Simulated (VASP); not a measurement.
# SmPd (P1) in VASP: notebook

The runs below take SmPd through single point, with PBE, PBEsol.

Everything below comes from runs of VASP 6.6.1. Logs are shortened: lines on timing, memory, paths and dates and some standing lists are left out, and cuts for length are marked.

## 1. The cell of the first run

The typed cell holds 2 atoms: a = 3.452 Å, b = 3.459 Å, c = 3.475 Å, α = 91.39°, β = 88.52°, γ = 90.80°.

## 2. Single point, PBE, collinear spin, ferromagnetic start

File INCAR:

```
PREC     = Accurate       # precision mode
ENCUT    = 520            # plane-wave cutoff, eV
EDIFF    = 1E-7           # SCF threshold, eV
ISMEAR   = -1             # smearing method
SIGMA    = 0.034          # smearing width, eV
LREAL    = False          # projectors in reciprocal space
LASPH    = True           # aspherical terms in the spheres
NELM     = 150            # most SCF steps
ALGO     = Normal         # electronic algorithm
ISIF     = 2              # what is computed and relaxed
LWAVE    = False          # write WAVECAR
LCHARG   = True           # write CHGCAR
ISPIN    = 2              # spin polarisation
MAGMOM   = 0 -5.5         # initial moments
LORBIT   = 11             # projections on sites
LMAXMIX  = 6              # l up to which the mixer works
GGA      = PE             # functional
LELF     = True           # ELF
LVHAR    = True         
NBANDS   = 24             # bands
```

File KPOINTS:

```
Automatic mesh
0
Gamma
  5 5 5
  0.5 0.5 0.5
```

File POSCAR:

```
SmPd
1.0
    3.4517060000     -0.0237860000      0.0445060000
   -0.0237860000      3.4588890000     -0.0418750000
    0.0445060000     -0.0418750000      3.4740850000
Pd Sm
1 1
Direct
    0.9778420000      0.0464120000      0.9237540000
    0.4657260000      0.5264990000      0.5267690000
```

Potentials or basis: VASP PAW PBE potentials, release 64 (Pd, Sm).

Launch:

```console
$ cat potpaw_PBE.64/Pd/POTCAR potpaw_PBE.64/Sm/POTCAR > POTCAR
$ mpirun -np 1 vasp_std > vasp.out
```

OUTCAR:

```text
PREC = Accurate
   ENCUT = 520
   EDIFF = 1E-7
   ISMEAR = -1
   LREAL = False
   LASPH = True
   NELM = 150
   ISIF = 2
   ISPIN = 2
   LORBIT = 11
   GGA = PE

 ion  position               nearest neighbor table
   1  0.978  0.046  0.924-   2 2.72   2 2.80   2 2.85   2 2.86   2 3.15   2 3.16   2 3.26   2 3.30

   2  0.466  0.526  0.527-   1 2.72   1 2.80   1 2.85   1 2.86   1 3.15   1 3.16   1 3.26   1 3.30

  LATTYP: Found a triclinic cell.
 ALAT       =     4.8431889782
 B/A-ratio  =     0.7174244955
 C/A-ratio  =     1.0020037409
 COS(alpha) =     0.0010590924
 COS(beta)  =     0.5028128429
 COS(gamma) =     0.7001097507

  Lattice vectors:

 A1 = (   0.0207200000,   3.4170140000,   3.4322100000)
 A2 = (   0.0445060000,  -0.0418750000,   3.4740850000)
 A3 = (   3.4279200000,   3.4351030000,   0.0026310000)

Analysis of symmetry for initial positions (statically):
=====================================================================
 Subroutine PRICEL returns:
 Original cell was already a primitive cell.

 Routine SETGRP: Setting up the symmetry group for a
 triclinic supercell.

 Subroutine GETGRP returns: Found  1 space group operations
 (whereof  1 operations were pure point group operations)
 out of a pool of  2 trial point group operations.

The static configuration has the point symmetry C_1 .

Analysis of symmetry for dynamics (positions and initial velocities):
=====================================================================
 Subroutine PRICEL returns:
 Original cell was already a primitive cell.

 Routine SETGRP: Setting up the symmetry group for a
 triclinic supercell.

 Subroutine GETGRP returns: Found  1 space group operations
 (whereof  1 operations were pure point group operations)
 out of a pool of  2 trial point group operations.

The dynamic configuration has the point symmetry C_1 .

Analysis of structural, dynamic, and magnetic symmetry:
=====================================================================
 Subroutine PRICEL returns:
 Original cell was already a primitive cell.

 Routine SETGRP: Setting up the symmetry group for a
 triclinic supercell.

 Subroutine GETGRP returns: Found  1 space group operations
 (whereof  1 operations were pure point group operations)
 out of a pool of  2 trial point group operations.

The overall configuration has the point symmetry C_1 .

 Subroutine INISYM returns: Found  1 space group operations
 (whereof  1 operations are pure point group operations),
 and found     1 'primitive' translations

----------------------------------------------------------------------------------------

                                     Primitive cell

  volume of cell :      41.4626

  direct lattice vectors                    reciprocal lattice vectors
     3.451706000 -0.023786000  0.044506000     0.289772799  0.001948044 -0.003688757
    -0.023786000  3.458889000 -0.041875000     0.001948044  0.289165465  0.003460510
     0.044506000 -0.041875000  3.474085000    -0.003688757  0.003460510  0.287934544

  length of vectors
     3.452074864  3.459224249  3.474622409     0.289802824  0.289192732  0.287978964

  position of ions in fractional coordinates (direct lattice)
     0.977842000  0.046412000  0.923754000
     0.465726000  0.526499000  0.526769000

  ion indices of the primitive-cell ions
   primitive index   ion index
                 1           1
                 2           2

----------------------------------------------------------------------------------------

 KPOINTS: Automatic mesh

Automatic generation of k-mesh.
 Grid dimensions read from file:
 generate k-points for:    5    5    5

 Generating k-lattice:

  Cartesian coordinates                     Fractional coordinates (reciprocal lattice)
     0.057954560  0.000389609 -0.000737751     0.200000000 -0.000000000  0.000000000
     0.000389609  0.057833093  0.000692102     0.000000000  0.200000000  0.000000000
    -0.000737751  0.000692102  0.057586909     0.000000000  0.000000000  0.200000000

  Length of vectors
     0.057960565  0.057838546  0.057595793

  Shift w.r.t. Gamma in fractional coordinates (k-lattice)
     0.500000000  0.500000000  0.500000000

 Subroutine IBZKPT returns following result:
 ===========================================

 Found     63 irreducible k-points:

 Following reciprocal coordinates:
            Coordinates               Weight
  0.100000  0.100000  0.100000      2.000000
  0.300000  0.100000  0.100000      2.000000
  0.500000  0.100000  0.100000      2.000000
 -0.300000  0.100000  0.100000      2.000000
 -0.100000  0.100000  0.100000      2.000000
  0.100000  0.300000  0.100000      2.000000
[... 16 lines left out ...]
  0.500000 -0.100000  0.100000      2.000000
 -0.300000 -0.100000  0.100000      2.000000
 [... further k-points ...]
   k-points           NKPTS =     63   k-points in BZ     NKDIM =     63   number of bands    NBANDS=     24
   number of dos      NEDOS =    301   number of ions     NIONS =      2
   total plane-waves  NPLWV =  21952
   dimension x,y,z NGX =    28 NGY =   28 NGZ =   28
   dimension x,y,z NGXF=    56 NGYF=   56 NGZF=   56
   ions per type =               1   1
   NGX,Y,Z   is equivalent  to a cutoff of  13.48, 13.46, 13.40 a.u.
   NGXF,Y,Z  is equivalent  to a cutoff of  26.97, 26.91, 26.79 a.u.
 SYSTEM =  unknown system
   PREC   = accura    normal or accurate (medium, high low for compatibility)
   ISTART =      0    job   : 0-new  1-cont  2-samecut
   ICHARG =      2    charge: 1-file 2-atom 10-const
   ISPIN  =      2    spin polarized calculation?
   LNONCOLLINEAR =      F non collinear calculations
   LSORBIT =      F    spin-orbit coupling
   LASPH  =      T    aspherical Exc in radial PAW
   ENCUT  =  520.0 eV  38.22 Ry    6.18 a.u.   6.42  6.43  6.46*2*pi/ulx,y,z
   NELM   =    150;   NELMIN=  2; NELMDL= -5     # of ELM steps
   EDIFF  = 0.1E-06   stopping-criterion for ELM
   LREAL  =      F    real-space projection
   EDIFFG = 0.1E-05   stopping-criterion for IOM
   NSW    =      0    number of steps for IOM
   IBRION =     -1    ionic relax: 0-MD 1-quasi-New 2-CG
   NFREE  =      0    steps in history (QN), initial steepest desc. (CG)
   ISIF   =      2    stress and relaxation
   ISYM   =      2    0-nonsym 1-usesym 2-fastsym
   POTIM  = 0.5000    time-step for ionic-motion
   TEBEG  =    0.0;   TEEND  =   0.0 temperature during run
   PSTRESS=    0.0 pullay stress
   NELECT =      26.0000    total number of electrons
   NUPDOWN=      -1.0000    fix difference up-down
   EMIN   =  10.00;   EMAX   =-10.00  energy-range for DOS
   EFERMI =   0.00;   METHOD = LEGACY
   ISMEAR =    -1;   SIGMA  =   0.03  broadening in eV -4-tet -1-fermi 0-gaus
   EFERMI_NEDOS =   21; number of points for ismear=-14 and -15
   IALGO  =     38    algorithm
   IMIX   =      4    mixing-type and parameters
     AMIX     =   0.40;   BMIX     =  1.00
     AMIX_MAG =   1.60;   BMIX_MAG =  1.00
  volume/ion in A,a.u.               =      20.73       139.90
  Fermi-wavevector in a.u.,A,eV,Ry     =   1.401245  2.647968 26.714851  1.963486
  Thomas-Fermi vector in A             =   2.524125
   LORBIT       =     11    0 simple, 1 ext, 2 COOP (PROOUT), +10 PAW based schemes
   GGA     = PE    functional components
   LHFCALC =     F    Hartree Fock is set to
   AEXX    =    0.0000 exact exchange contribution
   IVDW    =     0    specifies the selected vdW correction
   LEPSILON=     F    determine dielectric tensor
   LRPA    =     F    only Hartree local field effects (RPA)
 spin polarized calculation
  energy-cutoff  :      520.00
  volume of cell :       41.46
 maximum number of plane-waves:      1128
 NGX is ok and might be reduce to    28
   NGX = 13   NGY = 13   NGZ = 13

 number of electron      26.0000002 magnetization      -5.7627244

 Free energy of the ion-electron system (eV)
  ---------------------------------------------------
  ext. energy  EPLUGINS =         0.00000000
  ---------------------------------------------------
  free energy    TOTEN  =       -15.47756495 eV

  energy without entropy =      -15.44808927  energy(sigma->0) =      -15.46282711

 E-fermi :   6.5278     XC(G=0): -11.6828

 val. band max:        6.5144432257   @ k =  -0.1000   0.1000   0.5000
 cond. band min:       6.5298802557   @ k =   0.3000   0.1000   0.5000
 fundamental gap:      0.0154370300
 Fermi energy:         6.5277532303

 spin component 1

 k-point     1 :       0.1000    0.1000    0.1000
  band No.  band energies     occupation
      1     -30.8065      1.00000
      2     -10.8898      1.00000
      3     -10.8591      1.00000
      4     -10.8273      1.00000
      5       1.8866      1.00000
      6       2.1598      1.00000
[... 16 lines left out ...]
     23      16.2254      0.00000
     24      16.5545      0.00000
[... 598 lines left out ...]
      2     -11.4572      1.00000
      3     -10.8236      1.00000
      4     -10.7925      1.00000
      5       2.5008      1.00000
      6       2.8217      1.00000
[... 16 lines left out ...]
     23      14.9286      0.00000
     24      18.3378      0.00000

 [... further k-points ...]

 spin component 2

 k-point     1 :       0.1000    0.1000    0.1000
  band No.  band energies     occupation
      1     -33.3383      1.00000
      2     -12.7480      1.00000
      3     -12.7302      1.00000
      4     -12.6996      1.00000
      5       1.4069      1.00000
      6       2.0173      1.00000
[... 16 lines left out ...]
     23      15.4695      0.00000
     24      15.7908      0.00000
[... 598 lines left out ...]
      2     -13.2360      1.00000
      3     -12.6936      1.00000
      4     -12.6747      1.00000
      5       2.3705      1.00000
      6       2.5398      1.00000
[... 16 lines left out ...]
     23      13.9180      0.00000
     24      17.5894      0.00000

 [... further k-points ...]

------------------------ aborting loop because EDIFF is reached ----------------------------------------

  FORCE on cell =-STRESS in cart. coord.  units (eV):
  Direction    XX          YY          ZZ          XY          YZ          ZX
  --------------------------------------------------------------------------------------
  -------------------------------------------------------------------------------------
  Total        3.7906691      3.7526753      2.9261346      0.2922772     -0.0363489     -0.2860669
  in kB      146.4773223    145.0091817    113.0703704     11.2940451     -1.4045768    -11.0540687
  external PRESSURE =     134.8522915 kB  Pullay stress =       0.0000000 kB

 VOLUME and BASIS-vectors are now :
 -----------------------------------------------------------------------------
  energy-cutoff  :      520.00
  volume of cell :       41.46
      direct lattice vectors                 reciprocal lattice vectors
     3.451706000 -0.023786000  0.044506000     0.289772799  0.001948044 -0.003688757
    -0.023786000  3.458889000 -0.041875000     0.001948044  0.289165465  0.003460510
     0.044506000 -0.041875000  3.474085000    -0.003688757  0.003460510  0.287934544

 POSITION                                       TOTAL-FORCE (eV/Angst)
 -----------------------------------------------------------------------------------
      3.41523      0.09859      3.25078        -0.287341     -0.245379      1.377839
      1.61847      1.78797      1.82872         0.287341      0.245379     -1.377839
 -----------------------------------------------------------------------------------
    total drift:                                0.000338      0.000140      0.000692

  FREE ENERGIE OF THE ION-ELECTRON SYSTEM (eV)
  ---------------------------------------------------
  free  energy   TOTEN  =       -15.4775649460 eV

  energy  without entropy=      -15.4480892695  energy(sigma->0) =      -15.46282711

 total charge

# of ion       s       p       d       f       tot
--------------------------------------------------
    1        0.689   0.264   8.626   0.000   9.579
    2        2.072   5.646   0.558   5.470  13.746
--------------------------------------------------
tot          2.761   5.910   9.184   5.470  23.325

 magnetization (x)

# of ion       s       p       d       f       tot
--------------------------------------------------
    1        0.023  -0.061   0.084   0.000   0.046
    2        0.006   0.079  -0.117  -5.392  -5.424
--------------------------------------------------
tot          0.029   0.018  -0.033  -5.392  -5.378
```

Wall time 24 min (1 thread of Intel Xeon Platinum 8259CL at 2.50GHz (Skylake/Cascade Lake), shared host); peak memory 0.28 GiB.

What came out:

```
Free energy                                           : -15.4776 eV
Pressure                                              : 13.5 GPa
Largest force                                         : 1.429 eV/Å
Net moment                                            : -5.76 μB per cell
Site moments                                          : Pd +0.05; Sm -5.42 μB
Valence electrons inside the program's atomic spheres : Pd 9.58; Sm 13.75
```

Forces on the atoms (eV/Å):
```
Pd  -0.287 -0.245  1.378
Sm   0.287  0.245 -1.378
```

Caveat: the k points lie up to 0.36 Å⁻¹ apart; the magnetic or orbital state may not be the lowest; spin-orbit coupling is left out, which moves the levels of the heavy elements; semilocal functionals describe open f shells poorly, which spoils levels, moments and volumes; forces of over 1 eV/Å act on the atoms, so gaps and moduli don't describe the material at rest. The state reached can hang on the start; a lower one may exist.

## 3. Single point, PBEsol, collinear spin, ferromagnetic start

File INCAR:

```
SYSTEM = SmPd
ALGO = Normal ; EDIFF = 1E-6
ENCUT = 520 ; GGA = PS
ISIF = 2 ; ISMEAR = -1
ISPIN = 2 ; LASPH = .True.
LCHARG = .True. ; LELF = .True.
LMAXMIX = 6 ; LORBIT = 11
LREAL = .False. ; LVHAR = .True.
LWAVE = .False. ; MAGMOM = 0 -5.5
NBANDS = 24 ; NELM = 150
PREC = Accurate ; SIGMA = 0.034
```

KPOINTS is that of step 2.

POSCAR is that of step 2.

Potentials or basis: VASP PAW PBE potentials, release 64 (Pd, Sm).

Launch:

```console
$ cat potpaw_PBE.64/Pd/POTCAR potpaw_PBE.64/Sm/POTCAR > POTCAR
$ mpirun -np 1 vasp_std > vasp.out
```

OUTCAR:

```text
SYSTEM = SmPd
   EDIFF = 1E-6
   ENCUT = 520
   GGA = PS
   ISIF = 2
   ISMEAR = -1
   ISPIN = 2
   LASPH = .True.
   LORBIT = 11
   LREAL = .False.
   NELM = 150
   PREC = Accurate

 ion  position               nearest neighbor table
   1  0.978  0.046  0.924-   2 2.72   2 2.80   2 2.85   2 2.86   2 3.15   2 3.16   2 3.26   2 3.30

   2  0.466  0.526  0.527-   1 2.72   1 2.80   1 2.85   1 2.86   1 3.15   1 3.16   1 3.26   1 3.30

  LATTYP: Found a triclinic cell.
 ALAT       =     4.8431889782
 B/A-ratio  =     0.7174244955
 C/A-ratio  =     1.0020037409
 COS(alpha) =     0.0010590924
 COS(beta)  =     0.5028128429
 COS(gamma) =     0.7001097507

  Lattice vectors:

 A1 = (   0.0207200000,   3.4170140000,   3.4322100000)
 A2 = (   0.0445060000,  -0.0418750000,   3.4740850000)
 A3 = (   3.4279200000,   3.4351030000,   0.0026310000)

Analysis of symmetry for initial positions (statically):
[... 853 lines left out ...]
      4     -12.8439      1.00000
      5       1.1701      1.00000
      6       1.8264      1.00000
[... 637 lines left out ...]
     23      13.7135      0.00000
     24      17.3730      0.00000

 [... further k-points ...]

------------------------ aborting loop because EDIFF is reached ----------------------------------------

  FORCE on cell =-STRESS in cart. coord.  units (eV):
  Direction    XX          YY          ZZ          XY          YZ          ZX
  --------------------------------------------------------------------------------------
  -------------------------------------------------------------------------------------
  Total        2.2894213      2.2627541      1.5090885      0.1637744     -0.0166758     -0.2932148
  in kB       88.4667820     87.4363215     58.3135163      6.3284981     -0.6443787    -11.3302747
  external PRESSURE =      78.0722066 kB  Pullay stress =       0.0000000 kB

 VOLUME and BASIS-vectors are now :
 -----------------------------------------------------------------------------
  energy-cutoff  :      520.00
  volume of cell :       41.46
      direct lattice vectors                 reciprocal lattice vectors
     3.451706000 -0.023786000  0.044506000     0.289772799  0.001948044 -0.003688757
    -0.023786000  3.458889000 -0.041875000     0.001948044  0.289165465  0.003460510
     0.044506000 -0.041875000  3.474085000    -0.003688757  0.003460510  0.287934544

 POSITION                                       TOTAL-FORCE (eV/Angst)
 -----------------------------------------------------------------------------------
      3.41523      0.09859      3.25078        -0.260011     -0.216398      1.232303
      1.61847      1.78797      1.82872         0.260011      0.216398     -1.232303
 -----------------------------------------------------------------------------------
    total drift:                                0.000164      0.000071      0.000008

  FREE ENERGIE OF THE ION-ELECTRON SYSTEM (eV)
  ---------------------------------------------------
  free  energy   TOTEN  =       -16.6208883407 eV

  energy  without entropy=      -16.5852027356  energy(sigma->0) =      -16.60304554

 total charge

# of ion       s       p       d       f       tot
--------------------------------------------------
    1        0.671   0.268   8.610   0.000   9.550
    2        2.066   5.617   0.559   5.463  13.704
--------------------------------------------------
tot          2.737   5.885   9.169   5.463  23.254

 magnetization (x)

# of ion       s       p       d       f       tot
--------------------------------------------------
    1        0.022  -0.067   0.087   0.000   0.042
    2        0.002   0.066  -0.118  -5.384  -5.434
--------------------------------------------------
tot          0.024  -0.001  -0.031  -5.384  -5.392
```

It took 6.2 min on 1 thread of Intel Xeon Platinum 8259CL at 2.50GHz (Skylake/Cascade Lake), shared host; peak memory 0.27 GiB.

What came out:

```yaml
Free_energy: -16.6209 eV
Pressure: 7.8 GPa
Largest_force: 1.278 eV/Å
Net_moment: -5.77 μB per cell
Site_moments: Pd +0.04; Sm -5.43 μB
Valence_electrons_inside_the_program's_atomic_spheres: Pd 9.55; Sm 13.70
```

Forces on the atoms (eV/Å):
```
Pd  -0.260 -0.216  1.232
Sm   0.260  0.216 -1.232
```

Levels at points of the mesh, in eV from the Fermi level:
Spin up:
```tsv
k point	band 7	band 8	band 9	band 10	band 11	band 12	band 13	band 14
(0.50, 0.50, 0.50)	-2.99	-2.14	-2.09	-0.95	-0.70	-0.64	2.02	3.51
```
Spin down:
| k point | band 13 | band 14 | band 15 | band 16 | band 17 | band 18 | band 19 | band 20 |
| --- | --- | --- | --- | --- | --- | --- | --- | --- |
| (0.50, 0.50, 0.50) | -0.44 | -0.21 | -0.19 | -0.19 | -0.18 | -0.14 | -0.14 | 4.39 |

Caveat: the k points lie up to 0.36 Å⁻¹ apart; the magnetic or orbital state may not be the lowest; the PAW data sets were made with another functional, which shifts forces and pressure a little; spin-orbit coupling is left out, which moves the levels of the heavy elements; semilocal functionals describe open f shells poorly, which spoils levels, moments and volumes. The state reached can hang on the start; a lower one may exist.
